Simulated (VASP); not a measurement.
Data:

```
CELL_PARAMETERS angstrom
      0.00000     2.01109     2.01109
      2.01109     0.00000     2.01109
      2.01109     2.01109     0.00000
ATOMIC_POSITIONS crystal
  W  0.00000 0.00000 0.00000
```

Level of theory: r2SCAN meta-GGA, VASP's PBE PAW potentials (set 64) (plane waves; VASP 6.6.1). Settings: 400 eV cut-off, 14×14×14 Γ-centred mesh, first-order Methfessel-Paxton smearing of 0.10 eV, potentials W_sv.

Unless said otherwise, spin-orbit coupling is left out, though it shifts the bands of the heavy elements here.

Q: Estimate the energy per atom (σ→0), band gap (on the k-mesh) with the smallest direct gap where there is one.

A: 
The band gap (on the k-mesh) is none (metal, semimetal or under 0.01 eV) and the energy per atom (σ→0) is -50.796 eV/atom.

The absolute energy has meaning only against runs of the same code, potentials and settings.

The structure comes from a measured W entry (Fm-3m) of the Crystallography Open Database, whose conditions weren't checked. This is fcc tungsten, not the bcc ground state, and symmetry kept it fcc in the relaxation. It was relaxed first. The start is the result of an earlier pass.
